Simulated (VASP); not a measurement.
A convergence study with VASP on Sn (diamond): a few settings are varied, all else stays as given below, so the limit is that of these other settings. The cell's lengths are 1 % over those of the tabulated start and one atom is moved, so it is off equilibrium.

```yaml
crystal:
  lattice:
    - [0.00000, 3.27694, 3.27694]
    - [3.27694, 0.00000, 3.27694]
    - [3.27694, 3.27694, 0.00000]
  atoms:
    - { symbol: Sn, position: [0.00000, 0.00000, 0.00000] }
    - { symbol: Sn, position: [0.24075, 0.25925, 0.25925] }
```

Computed with PBEsol GGA, VASP's PBE PAW potentials (set 64) (plane waves; VASP 6.6.1). The last row used: LREAL = Auto, 600 eV cut-off, 6×6×6 Γ-centred mesh, Gaussian smearing of 0.050 eV, potentials Sn_d.

| setting | E (eV/atom) | pressure (GPa) | largest force (eV/Å) | plane waves |
|---|---|---|---|---|
| ENCUT = 300, LREAL = .FALSE., PREC = Normal | -4.2087 | -0.53 | 0.440 | 869 |
| ENCUT = 400, LREAL = .FALSE., PREC = Normal | -4.2083 | -0.23 | 0.440 | 1303 |
| ENCUT = 500, LREAL = .FALSE., PREC = Normal | -4.2084 | -0.22 | 0.440 | 1820 |
| ENCUT = 600, LREAL = .FALSE., PREC = Normal | -4.2087 | -0.19 | 0.440 | 2397 |
| ENCUT = 500, LREAL = .FALSE., PREC = Accurate | -4.2084 | -0.22 | 0.440 | 1820 |
| ENCUT = 600, LREAL = .FALSE., PREC = Accurate | -4.2087 | -0.19 | 0.440 | 2397 |
| ENCUT = 300, LREAL = Auto, PREC = Normal | -4.2090 | -0.52 | 0.442 | 869 |
| ENCUT = 400, LREAL = Auto, PREC = Normal | -4.2090 | -0.25 | 0.442 | 1303 |
| ENCUT = 500, LREAL = Auto, PREC = Normal | -4.2122 | -0.27 | 0.431 | 1820 |
| ENCUT = 600, LREAL = Auto, PREC = Normal | -4.2113 | -0.13 | 0.442 | 2397 |
| ENCUT = 300, LREAL = Auto, PREC = Accurate | -4.2094 | -0.54 | 0.439 | 869 |
| ENCUT = 400, LREAL = Auto, PREC = Accurate | -4.2084 | -0.23 | 0.440 | 1303 |
| ENCUT = 500, LREAL = Auto, PREC = Accurate | -4.2088 | -0.20 | 0.442 | 1820 |
| ENCUT = 600, LREAL = Auto, PREC = Accurate | -4.2111 | -0.17 | 0.442 | 2397 |

With projection in reciprocal space (LREAL = .FALSE.), the energies lie between -4.2087 and -4.2083 eV/atom. With projection in real space (LREAL = Auto), they scatter between -4.2122 and -4.2084 eV/atom and don't settle as the cut-off rises. This scatter is a numerical error of the real-space projection.

Left out are rungs that failed or repeat a setting and relaxations that didn't move; long series are thinned to 24 rows.

The compound is Sn in the diamond structure, grey tin, stable below 13 °C. The cell was not relaxed at this level, it is distorted from the ideal structure.
